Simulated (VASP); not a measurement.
Here is the system:

```xyz
2
Lattice="0.0000 2.7178 2.7178 2.7178 0.0000 2.7178 2.7178 2.7178 0.0000" Properties=species:S:1:pos:R:3 pbc="T T T"
Si     0.0000     0.0000     0.0000
Si     1.3589     1.3589     1.3589
```

Computed with PBEsol GGA, VASP's PBE PAW potentials (set 64) (plane waves; VASP). Numerical set-up: 480 eV cut-off, 8×8×8 Γ-centred mesh, Gaussian smearing of 0.050 eV, potentials Si.

Each row applies one change to this cell, with the atoms kept at their fractional coordinates (no internal relaxation under shear). The cell was relaxed at other settings and keeps the small stress of the first row; at a fixed cut-off the stress holds a Pulay part, so it need not integrate to ΔE exactly. Stress is in GPa, positive when the cell is compressed; gaps are those on the k-mesh, and 0.00 means metallic.

```csv
change,ΔE (meV/atom),σxx,σyy,σzz,"largest shear component, with its sign (GPa)",largest force (eV/Å),gap (eV)
none,0.0,0.01,0.01,0.01,0.00,0.000,0.51
isotropic strain of -0.5 %,1.4,1.47,1.47,1.47,0.00,0.000,0.48
isotropic strain of +2.0 %,(withheld),(withheld),(withheld),(withheld),(withheld),(withheld),(withheld)
uniaxial strain of +1.0 % along x,1.0,-1.54,-0.59,-0.59,0.00,0.000,0.47
uniaxial strain of -0.5 % along z,0.3,0.33,0.33,0.80,0.00,0.000,0.45
isotropic strain of -3.0 %,52.7,10.40,10.40,10.40,0.00,0.000,0.35
shear strain γ_yz = -2.0 %,(withheld),(withheld),(withheld),(withheld),(withheld),(withheld),(withheld)
```

Problem. What belongs in the gaps?

Solution. 
- shear strain γ_yz = -2.0 %, ΔE (meV/atom): 2.6
- shear strain γ_yz = -2.0 %, σxx: 0.05
- shear strain γ_yz = -2.0 %, σyy: 0.06
- shear strain γ_yz = -2.0 %, σzz: 0.06
- shear strain γ_yz = -2.0 %, largest shear component, with its sign (GPa): 2.06
- shear strain γ_yz = -2.0 %, largest force (eV/Å): 0.196
- shear strain γ_yz = -2.0 %, gap (eV): 0.46
- isotropic strain of +2.0 %, ΔE (meV/atom): 19.7
- isotropic strain of +2.0 %, σxx: -4.90
- isotropic strain of +2.0 %, σyy: -4.90
- isotropic strain of +2.0 %, σzz: -4.90
- isotropic strain of +2.0 %, largest shear component, with its sign (GPa): 0.00
- isotropic strain of +2.0 %, largest force (eV/Å): 0.000
- isotropic strain of +2.0 %, gap (eV): 0.60

Failed runs are left out, and for metals the shear rows, which the mesh's noise covers.

The compound is Si in the diamond structure.
